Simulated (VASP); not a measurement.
These are PBE GGA, VASP's PBE PAW potentials (set 64) (plane waves; VASP 6.6.1) values and carry that method's errors.

VASP ran on this input.

### POSCAR
```
KTaO3
1
    3.9640383609     0.0000000000    -0.0000000000
    0.0000000000     3.9640383609    -0.0000000000
    0.0000000000     0.0000000000     3.9640383609
K Ta O
1 1 3
Direct
  0.0000000000   0.0000000000   0.0000000000
  0.5000000000   0.5000000000   0.5000000000
  0.5000000000   0.0000000000   0.5000000000
  0.0000000000   0.5000000000   0.5000000000
  0.5000000000   0.5000000000   0.0000000000
```

**KPOINTS**
```
Automatic mesh
0
Gamma
6 6 6
0 0 0
```

**INCAR**
```
SYSTEM  =  KTaO3
PREC  =  Accurate; ENCUT  =  620; LREAL  =  .FALSE.
LASPH  =  .TRUE.
EDIFF  =  1E-6; NELM  =  100; ALGO  =  Normal
LMAXMIX  =  6
ISMEAR  =  0; SIGMA  =  0.05
GGA  =  PE
IBRION  =  2; NSW  =  40; ISIF  =  3
EDIFFG  =  -0.02; PSTRESS  =  100
LWAVE  =  .FALSE.; LCHARG  =  .FALSE.
```

POTCAR, in this order: K_sv Ta_pv O (PBE.64 set). Program: vasp_std.

Unless said otherwise, spin-orbit coupling is left out, though it shifts the bands of the heavy elements here.

Question: Estimate the energy per atom (σ→0) and band gap (on the k-mesh).

Answer: 
```yaml
energy per atom (σ→0): -8.196 eV/atom
band gap (on the k-mesh): 2.22 eV
```

**OSZICAR**
```
...
DAV:   7    -0.410312160133E+02    0.11834E+00   -0.20764E+00  1240   0.101E+01    0.948E+00
DAV:   8    -0.409870984317E+02    0.44118E-01   -0.33505E-01  1206   0.508E+00    0.131E+00
DAV:   9    -0.409807529678E+02    0.63455E-02   -0.26968E-02  1277   0.117E+00    0.215E-01
DAV:  10    -0.409803996051E+02    0.35336E-03   -0.67056E-03  1237   0.646E-01    0.474E-02
DAV:  11    -0.409804186120E+02   -0.19007E-04   -0.38253E-04  1254   0.168E-01    0.353E-02
DAV:  12    -0.409804486501E+02   -0.30038E-04   -0.57597E-05  1380   0.584E-02    0.919E-03
DAV:  13    -0.409804488344E+02   -0.18434E-06   -0.66287E-06  1210   0.160E-02
   1 F= -.37092657E+02 E0= -.37092657E+02  d E =-.370927E+02
```

The compound is KTaO3 in the cubic perovskite structure. It was relaxed first under an external pressure of 10 GPa. With PSTRESS set, F and E0 in the last line of OSZICAR include the pV term, so they are enthalpies; the energy itself is in the last DAV line.
